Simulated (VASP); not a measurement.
```xyz
2
Lattice="3.4052 0.0000 0.0000 0.0000 3.4052 0.0000 0.0000 0.0000 4.8671" Properties=species:S:1:pos:R:3 pbc="T T T"
Na     1.7026     1.7026     2.4336
Bi     0.0000     0.0000     0.0000
```

The base run (VASP): PBE GGA, plane waves, VASP's PBE PAW potentials (set 64). Numerical set-up: 400 eV cut-off, 10×10×7 Γ-centred mesh, first-order Methfessel-Paxton smearing of 0.10 eV, potentials Na_pv Bi_d.

One setting is varied; ΔE counts from the base run. The base run took about 10 core-seconds. Costs are core time on shared hosts, one run each; read them as rough ratios.

Pressures at a finite cut-off, here 400 eV, hold a Pulay part, which wasn't tested here.

```json
[
 {"setting": "ISYM = 1", "cost over the base run": "within a factor of 2", "electronic steps": "10", "ΔE (meV/atom)": "0.0", "pressure (GPa)": "0.96"},
 {"setting": "base run", "cost over the base run": "reference", "electronic steps": "10", "ΔE (meV/atom)": "0.0", "pressure (GPa)": "0.96"},
 {"setting": "SYMPREC = 1E-3", "cost over the base run": "within a factor of 2", "electronic steps": "10", "ΔE (meV/atom)": "0.0", "pressure (GPa)": "0.96"},
 {"setting": "ISYM = 0", "cost over the base run": "about 4 times", "electronic steps": "10", "ΔE (meV/atom)": "0.0", "pressure (GPa)": "0.96"},
 {"setting": "ISYM = -1", "cost over the base run": "(withheld)", "electronic steps": "10", "ΔE (meV/atom)": "0.0", "pressure (GPa)": "0.96"}
]
```

Problem. Complete the blanks.

Solution. 
- ISYM = -1, cost over the base run: about 8 times

Left out are runs that failed, have no time on record or changed the cell.

The structure comes from a computed database's NaBi entry (P4/mmm); how it stands against other phases isn't given here. The cell was not relaxed at this level.
